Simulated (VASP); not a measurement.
Computed with PBE GGA, VASP's PBE PAW potentials (set 64) (plane waves; VASP).

Input for VASP

KPOINTS:
```
kpoints
0
G
  2 2 4
0 0 0
```

INCAR:
```
# general
SYSTEM  = TiO2
PREC    = Accurate
ENCUT   = 400
LREAL   = .False.
LASPH   = .True.   # aspherical one-centre terms

# electronic loop
EDIFF   = 1E-6
NELM    = 100   # most electronic steps
ALGO    = Normal   # blocked Davidson
LMAXMIX = 4

# smearing
ISMEAR  = -1   # Fermi-Dirac
SIGMA   = 0.02

# functional
GGA     = PE   # PBE

# ions
ISIF    = 2   # forces and stress, cell fixed

# output
LWAVE   = .False.
LCHARG  = .False.
```

File POSCAR:
```
TiO2
4.5179630
  1.0000000000   0.0000000000   0.0000000000
  0.0000000000   1.0000000000   0.0000000000
  0.0000000000   0.0000000000   0.6433288630
Ti O
2 4
Cart
  0.5000000000   0.5000000000   0.0000000000
  0.0000000000   0.0000000000   0.3216644315
  0.6956800000   0.6956800000   0.3216644315
  0.3043200000   0.3043200000   0.3216644315
  0.8043200000   0.1956800000   0.0000000000
  0.1956800000   0.8043200000   0.0000000000
```

POTCAR, in this order: Ti_sv O (PBE.64 set). Program: vasp_std.

Output of the run:

OSZICAR:
```
       N       E                     dE             d eps       ncg     rms          rms(c)
DAV:   1     0.632071333221E+03    0.63207E+03   -0.21869E+04   504   0.175E+03
DAV:   2     0.248192470233E+02   -0.60725E+03   -0.58908E+03   596   0.552E+02
DAV:   3    -0.647830943826E+02   -0.89602E+02   -0.87749E+02   760   0.200E+02
DAV:   4    -0.700896390877E+02   -0.53065E+01   -0.53009E+01   696   0.469E+01
DAV:   5    -0.702994922988E+02   -0.20985E+00   -0.20983E+00   684   0.764E+00    0.345E+01
DAV:   6    -0.535365076208E+02    0.16763E+02   -0.10960E+02   596   0.105E+02    0.115E+01
DAV:   7    -0.534168182222E+02    0.11969E+00   -0.12864E+01   636   0.287E+01    0.838E+00
DAV:   8    -0.534987179139E+02   -0.81900E-01   -0.28927E+00   612   0.162E+01    0.346E+00
DAV:   9    -0.533825167901E+02    0.11620E+00   -0.13787E+00   636   0.108E+01    0.125E+00
DAV:  10    -0.533839912221E+02   -0.14744E-02   -0.11771E-01   640   0.263E+00    0.247E-01
DAV:  11    -0.533837792716E+02    0.21195E-03   -0.90328E-03   652   0.764E-01    0.538E-02
DAV:  12    -0.533837808832E+02   -0.16116E-05   -0.40948E-04   608   0.192E-01    0.398E-02
DAV:  13    -0.533837749520E+02    0.59312E-05   -0.49907E-05   684   0.487E-02    0.871E-03
DAV:  14    -0.533837750224E+02   -0.70452E-07   -0.38435E-06   480   0.174E-02
   1 F= -.53383775E+02 E0= -.53383775E+02  d E =-.228922E-11
```

File OUTCAR:
```
------------------------ aborting loop because EDIFF is reached ----------------------------------------
  FORCE on cell =-STRESS in cart. coord.  units (eV):
  Direction    XX          YY          ZZ          XY          YZ          ZX
  --------------------------------------------------------------------------------------
  Total        4.4297868      4.4297868      5.7868599      0.0000000      0.0000000      0.0000000
  in kB      119.6278675    119.6278675    156.2760786      0.0000000      0.0000000      0.0000000
  external PRESSURE =     131.8439379 kB  Pullay stress =       0.0000000 kB
  volume of cell :       59.33
      direct lattice vectors                 reciprocal lattice vectors
     4.517963000  0.000000000  0.000000000     0.221338687  0.000000000  0.000000000
     0.000000000  4.517963000  0.000000000     0.000000000  0.221338687  0.000000000
     0.000000000  0.000000000  2.906536000     0.000000000  0.000000000  0.344052164
 POSITION                                       TOTAL-FORCE (eV/Angst)
 -----------------------------------------------------------------------------------
      2.25898      2.25898      0.00000         0.000000      0.000000      0.000000
      0.00000      0.00000      1.45327         0.000000      0.000000      0.000000
      3.14306      3.14306      1.45327         0.189988      0.189988      0.000000
      1.37491      1.37491      1.45327        -0.189988     -0.189988     -0.000000
      3.63389      0.88407      0.00000        -0.189988      0.189988      0.000000
      0.88407      3.63389      0.00000         0.189988     -0.189988      0.000000
 -----------------------------------------------------------------------------------
    total drift:                               -0.000000      0.000000      0.000000
  FREE ENERGIE OF THE ION-ELECTRON SYSTEM (eV)
  ---------------------------------------------------
  free  energy   TOTEN  =       -53.3837750224 eV

  energy  without entropy=      -53.3837750224  energy(sigma->0) =      -53.38377502
```
(Selected blocks of OUTCAR.)

At this cut-off the stress carries a Pulay error, which pulls relaxed volumes low.

The structure is rutile TiO2 from a computed database's entry, with its cell scaled down; how it stands against other phases isn't given here. The cell was held fixed in this compressed state, which is the main cause of the high pressure, and the forces are those of the compressed crystal. The k-mesh is coarse (spacing up to 0.70 per Å, 2π included), so the numbers may not be converged in it. The run is one of a series of settings (KPOINTS 2×2×4 Γ-centred mesh against the base run), some of them coarse on purpose.
